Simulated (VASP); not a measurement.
The cell holds one Ag (fcc) (210) slab, with vacuum along c, ions free to move until forces fall under 0.03 eV/Å, no reconstruction beyond this cell, dipole correction on.

Here is the system:

```yaml
crystal:
  lattice:
    - [5.07960, 0.00000, 0.00000]
    - [3.38640, 3.78611, 0.00000]
    - [0.00000, 0.00000, 24.48481]
  atoms:
    - { symbol: Ag, position: [0.64851, 0.64851, 0.33400] }
    - { symbol: Ag, position: [0.95020, 0.95020, 0.36638] }
    - { symbol: Ag, position: [0.25218, 0.25218, 0.40263] }
    - { symbol: Ag, position: [0.54807, 0.54807, 0.44375] }
    - { symbol: Ag, position: [0.84825, 0.84825, 0.48135] }
    - { symbol: Ag, position: [0.15175, 0.15175, 0.51865] }
    - { symbol: Ag, position: [0.45193, 0.45193, 0.55625] }
    - { symbol: Ag, position: [0.74782, 0.74782, 0.59737] }
    - { symbol: Ag, position: [0.04980, 0.04980, 0.63362] }
    - { symbol: Ag, position: [0.35149, 0.35149, 0.66600] }
```

Level of theory: PBE GGA, VASP's PBE PAW potentials (set 64) (plane waves; VASP 6.6.1). Settings: 400 eV cut-off, 7×7×1 Γ-centred mesh, first-order Methfessel-Paxton smearing of 0.10 eV, potentials Ag.

Slab and bulk use different k-meshes, so the surface energy is good to a few per cent at best.

Task: Predict its surface energy, work function, band gap (on the k-mesh).

Result: 
```
Quantity                                                     Value
------------------------  ----------------------------------------
surface energy                                           0.87 J/m²
work function                                              4.15 eV
band gap (on the k-mesh)  none (metal, semimetal or under 0.01 eV)
```

The cell is a thin slab with vacuum, built from Ag (fcc): (210) face.
